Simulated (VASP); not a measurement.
OSZICAR of a VASP run on Sr12Ti12HO36:

OSZICAR:
```
...
RMM:   3    -0.476715607687E+03   -0.45775E-02   -0.52284E-02  1176   0.543E-01    0.381E-01
RMM:   4    -0.476715590442E+03    0.17246E-04   -0.10112E-02  1392   0.232E-01    0.285E-01
RMM:   5    -0.476715373499E+03    0.21694E-03   -0.42065E-03  1372   0.147E-01    0.968E-02
RMM:   6    -0.476715478315E+03   -0.10482E-03   -0.17551E-03  1492   0.840E-02    0.633E-02
RMM:   7    -0.476715527280E+03   -0.48966E-04   -0.79449E-04  1543   0.503E-02    0.407E-02
RMM:   8    -0.476715571193E+03   -0.43912E-04   -0.56239E-04  1426   0.372E-02    0.233E-02
RMM:   9    -0.476715598242E+03   -0.27050E-04   -0.32624E-04  1300   0.310E-02    0.138E-02
RMM:  10    -0.476715623681E+03   -0.25438E-04   -0.29251E-04  1176   0.269E-02    0.704E-03
RMM:  11    -0.476715638710E+03   -0.15029E-04   -0.17670E-04  1115   0.234E-02    0.528E-03
RMM:  12    -0.476715653624E+03   -0.14914E-04   -0.17037E-04  1045   0.211E-02    0.432E-03
RMM:  13    -0.476715663229E+03   -0.96050E-05   -0.11240E-04  1028   0.190E-02    0.301E-03
RMM:  14    -0.476715672953E+03   -0.97244E-05   -0.11161E-04   982   0.173E-02    0.236E-03
RMM:  15    -0.476715679404E+03   -0.64506E-05   -0.75777E-05   951   0.157E-02
 114 F= -.47671568E+03 E0= -.47671568E+03  d E =-.315908E-01  mag=     1.0000
       N       E                     dE             d eps       ncg     rms          rms(c)
DAV:   1    -0.476695234135E+03    0.20439E-01   -0.15120E+01   960   0.883E+00    0.903E-01
RMM:   2    -0.476721188336E+03   -0.25954E-01   -0.31956E-01   928   0.150E+00    0.776E-01
RMM:   3    -0.476727927398E+03   -0.67391E-02   -0.77442E-02  1164   0.662E-01    0.465E-01
RMM:   4    -0.476727880869E+03    0.46529E-04   -0.14901E-02  1388   0.284E-01    0.349E-01
RMM:   5    -0.476727549876E+03    0.33099E-03   -0.61534E-03  1372   0.179E-01    0.119E-01
RMM:   6    -0.476727709713E+03   -0.15984E-03   -0.26011E-03  1498   0.102E-01    0.782E-02
RMM:   7    -0.476727780314E+03   -0.70600E-04   -0.11638E-03  1564   0.606E-02    0.506E-02
RMM:   8    -0.476727842264E+03   -0.61951E-04   -0.79990E-04  1516   0.446E-02    0.289E-02
RMM:   9    -0.476727881806E+03   -0.39541E-04   -0.47055E-04  1396   0.369E-02    0.167E-02
RMM:  10    -0.476727918681E+03   -0.36876E-04   -0.42318E-04  1305   0.321E-02    0.863E-03
RMM:  11    -0.476727940598E+03   -0.21917E-04   -0.25488E-04  1203   0.275E-02    0.586E-03
RMM:  12    -0.476727961975E+03   -0.21377E-04   -0.24287E-04  1148   0.249E-02    0.434E-03
RMM:  13    -0.476727975303E+03   -0.13329E-04   -0.15610E-04  1081   0.221E-02    0.286E-03
RMM:  14    -0.476727988614E+03   -0.13310E-04   -0.15354E-04  1051   0.204E-02    0.224E-03
RMM:  15    -0.476727997700E+03   -0.90859E-05   -0.10689E-04  1008   0.183E-02    0.174E-03
RMM:  16    -0.476728006780E+03   -0.90803E-05   -0.10550E-04   997   0.169E-02    0.187E-03
RMM:  17    -0.476728013151E+03   -0.63708E-05   -0.75256E-05   924   0.153E-02
 115 F= -.47672801E+03 E0= -.47672801E+03  d E =-.439246E-01  mag=     1.0000
       N       E                     dE             d eps       ncg     rms          rms(c)
DAV:   1    -0.476728941880E+03   -0.93510E-03   -0.13077E+01   960   0.830E+00    0.852E-01
RMM:   2    -0.476752313225E+03   -0.23371E-01   -0.28598E-01   928   0.145E+00    0.898E-01
RMM:   3    -0.476758426456E+03   -0.61132E-02   -0.69584E-02  1159   0.644E-01    0.525E-01
RMM:   4    -0.476758248542E+03    0.17791E-03   -0.13891E-02  1385   0.273E-01    0.417E-01
RMM:   5    -0.476757868381E+03    0.38016E-03   -0.56385E-03  1365   0.175E-01    0.155E-01
RMM:   6    -0.476758051994E+03   -0.18361E-03   -0.25192E-03  1477   0.101E-01    0.120E-01
RMM:   7    -0.476758096639E+03   -0.44645E-04   -0.98452E-04  1558   0.595E-02    0.795E-02
RMM:   8    -0.476758142807E+03   -0.46168E-04   -0.74474E-04  1540   0.437E-02    0.440E-02
RMM:   9    -0.476758178465E+03   -0.35658E-04   -0.43489E-04  1399   0.348E-02    0.252E-02
RMM:  10    -0.476758212473E+03   -0.34008E-04   -0.38533E-04  1253   0.300E-02    0.152E-02
RMM:  11    -0.476758231784E+03   -0.19311E-04   -0.22687E-04  1171   0.260E-02    0.887E-03
RMM:  12    -0.476758250691E+03   -0.18907E-04   -0.21420E-04  1119   0.234E-02    0.549E-03
RMM:  13    -0.476758262795E+03   -0.12103E-04   -0.13898E-04  1085   0.208E-02    0.330E-03
RMM:  14    -0.476758274543E+03   -0.11748E-04   -0.13506E-04  1036   0.190E-02    0.252E-03
RMM:  15    -0.476758282474E+03   -0.79305E-05   -0.93154E-05   998   0.172E-02
 116 F= -.47675828E+03 E0= -.47675828E+03  d E =-.302693E-01  mag=     1.0000
       N       E                     dE             d eps       ncg     rms          rms(c)
DAV:   1    -0.476746458566E+03    0.11816E-01   -0.84368E+00   960   0.667E+00    0.684E-01
RMM:   2    -0.476761567698E+03   -0.15109E-01   -0.18460E-01   928   0.117E+00    0.723E-01
RMM:   3    -0.476765541276E+03   -0.39736E-02   -0.44967E-02  1179   0.517E-01    0.424E-01
RMM:   4    -0.476765444690E+03    0.96586E-04   -0.90851E-03  1395   0.219E-01    0.337E-01
RMM:   5    -0.476765202826E+03    0.24186E-03   -0.37214E-03  1370   0.141E-01    0.126E-01
RMM:   6    -0.476765328580E+03   -0.12575E-03   -0.16808E-03  1460   0.810E-02    0.976E-02
RMM:   7    -0.476765360119E+03   -0.31539E-04   -0.67559E-04  1535   0.490E-02    0.649E-02
RMM:   8    -0.476765393661E+03   -0.33543E-04   -0.53341E-04  1448   0.367E-02    0.361E-02
RMM:   9    -0.476765417880E+03   -0.24219E-04   -0.30174E-04  1273   0.293E-02    0.206E-02
RMM:  10    -0.476765441677E+03   -0.23797E-04   -0.26821E-04  1169   0.255E-02    0.129E-02
RMM:  11    -0.476765455010E+03   -0.13333E-04   -0.15563E-04  1104   0.222E-02    0.715E-03
RMM:  12    -0.476765469195E+03   -0.14186E-04   -0.15928E-04  1085   0.201E-02    0.470E-03
RMM:  13    -0.476765477477E+03   -0.82812E-05   -0.95763E-05  1022   0.178E-02
 117 F= -.47676548E+03 E0= -.47676548E+03  d E =-.374643E-01  mag=     1.0000
       N       E                     dE             d eps       ncg     rms          rms(c)
DAV:   1    -0.476771147300E+03   -0.56781E-02   -0.75313E+00   960   0.637E+00    0.662E-01
RMM:   2    -0.476784931694E+03   -0.13784E-01   -0.17081E-01   928   0.114E+00    0.697E-01
RMM:   3    -0.476788529668E+03   -0.35980E-02   -0.42256E-02  1154   0.508E-01    0.400E-01
RMM:   4    -0.476788433591E+03    0.96077E-04   -0.83768E-03  1356   0.217E-01    0.321E-01
RMM:   5    -0.476788171427E+03    0.26216E-03   -0.33816E-03  1332   0.139E-01    0.119E-01
RMM:   6    -0.476788282953E+03   -0.11153E-03   -0.15409E-03  1417   0.808E-02    0.819E-02
RMM:   7    -0.476788315330E+03   -0.32377E-04   -0.62291E-04  1542   0.473E-02    0.534E-02
RMM:   8    -0.476788342951E+03   -0.27621E-04   -0.42916E-04  1448   0.331E-02    0.268E-02
RMM:   9    -0.476788363497E+03   -0.20545E-04   -0.25306E-04  1221   0.263E-02    0.157E-02
RMM:  10    -0.476788381176E+03   -0.17680E-04   -0.20727E-04  1092   0.225E-02    0.103E-02
RMM:  11    -0.476788391613E+03   -0.10436E-04   -0.12325E-04  1046   0.196E-02    0.641E-03
RMM:  12    -0.476788402278E+03   -0.10666E-04   -0.12194E-04   998   0.178E-02    0.468E-03
RMM:  13    -0.476788408559E+03   -0.62809E-05   -0.74235E-05   936   0.159E-02
 118 F= -.47678841E+03 E0= -.47678841E+03  d E =-.229311E-01  mag=     1.0000
       N       E                     dE             d eps       ncg     rms          rms(c)
DAV:   1    -0.476774785922E+03    0.13616E-01   -0.98618E+00   960   0.728E+00    0.756E-01
RMM:   2    -0.476792831626E+03   -0.18046E-01   -0.22363E-01   928   0.131E+00    0.796E-01
RMM:   3    -0.476797529721E+03   -0.46981E-02   -0.55130E-02  1145   0.580E-01    0.456E-01
RMM:   4    -0.476797404067E+03    0.12565E-03   -0.10954E-02  1368   0.248E-01    0.367E-01
RMM:   5    -0.476797055538E+03    0.34853E-03   -0.43985E-03  1330   0.159E-01    0.137E-01
RMM:   6    -0.476797197534E+03   -0.14200E-03   -0.19821E-03  1429   0.915E-02    0.946E-02
RMM:   7    -0.476797238097E+03   -0.40563E-04   -0.79826E-04  1548   0.534E-02    0.620E-02
RMM:   8    -0.476797272019E+03   -0.33923E-04   -0.53939E-04  1502   0.371E-02    0.310E-02
RMM:   9    -0.476797298303E+03   -0.26284E-04   -0.31953E-04  1305   0.294E-02    0.181E-02
RMM:  10    -0.476797321365E+03   -0.23062E-04   -0.26807E-04  1183   0.252E-02    0.117E-02
RMM:  11    -0.476797334923E+03   -0.13557E-04   -0.15904E-04  1098   0.217E-02    0.702E-03
RMM:  12    -0.476797348060E+03   -0.13137E-04   -0.15025E-04  1036   0.196E-02    0.486E-03
RMM:  13    -0.476797356094E+03   -0.80336E-05   -0.94551E-05   987   0.176E-02
 119 F= -.47679736E+03 E0= -.47679736E+03  d E =-.318786E-01  mag=     1.0000
       N       E                     dE             d eps       ncg     rms          rms(c)
DAV:   1    -0.476797730517E+03   -0.38246E-03   -0.82332E+00   960   0.668E+00    0.714E-01
RMM:   2    -0.476812493618E+03   -0.14763E-01   -0.18326E-01   928   0.118E+00    0.657E-01
RMM:   3    -0.476816397100E+03   -0.39035E-02   -0.45028E-02  1154   0.522E-01    0.373E-01
RMM:   4    -0.476816362453E+03    0.34646E-04   -0.94212E-03  1353   0.232E-01    0.290E-01
RMM:   5    -0.476816160173E+03    0.20228E-03   -0.35002E-03  1329   0.142E-01    0.934E-02
RMM:   6    -0.476816271360E+03   -0.11119E-03   -0.16289E-03  1438   0.831E-02    0.562E-02
RMM:   7    -0.476816321219E+03   -0.49859E-04   -0.65846E-04  1539   0.470E-02    0.377E-02
RMM:   8    -0.476816356799E+03   -0.35580E-04   -0.45053E-04  1388   0.329E-02    0.196E-02
RMM:   9    -0.476816378105E+03   -0.21306E-04   -0.25900E-04  1244   0.271E-02    0.984E-03
RMM:  10    -0.476816397395E+03   -0.19289E-04   -0.22242E-04  1100   0.236E-02    0.693E-03
RMM:  11    -0.476816408626E+03   -0.11232E-04   -0.13111E-04  1051   0.204E-02    0.532E-03
RMM:  12    -0.476816421262E+03   -0.12636E-04   -0.14204E-04  1013   0.186E-02    0.490E-03
RMM:  13    -0.476816428140E+03   -0.68783E-05   -0.80891E-05   949   0.163E-02
 120 F= -.47681643E+03 E0= -.47681643E+03  d E =-.190720E-01  mag=     1.0000
```

Which electronic solver shows in the log?

Each ionic step shown in full opens with one blocked Davidson step (DAV) and goes on with RMM-DIIS (RMM). The INCAR had ALGO = Fast.

How was spin treated?

Collinear spin (ISPIN = 2): the summary line carries one mag value, 1.00 μB in the cell.

Can the final energy be trusted as converged?

The run did not converge; its last values are not results. It stopped with EDIFF = 1E-5, NELM = 100, NSW = 120 and EDIFFG = -0.03 after 120 ionic steps (PBE GGA, plane waves, VASP's PBE PAW potentials (set 64)). The run did not end as a converged relaxation.  The supercell is sampled at Γ alone, which is coarse: total energies, pressure and levels can be off, energies of defects by several tenths of an eV.

The cell is a supercell with a defect, built from SrTiO3 (cubic perovskite, the ideal cubic form; the compound is cubic at room temperature and distorts only at low temperature): H_i. The total moment is imposed (NUPDOWN), so this need not be the lowest spin state.
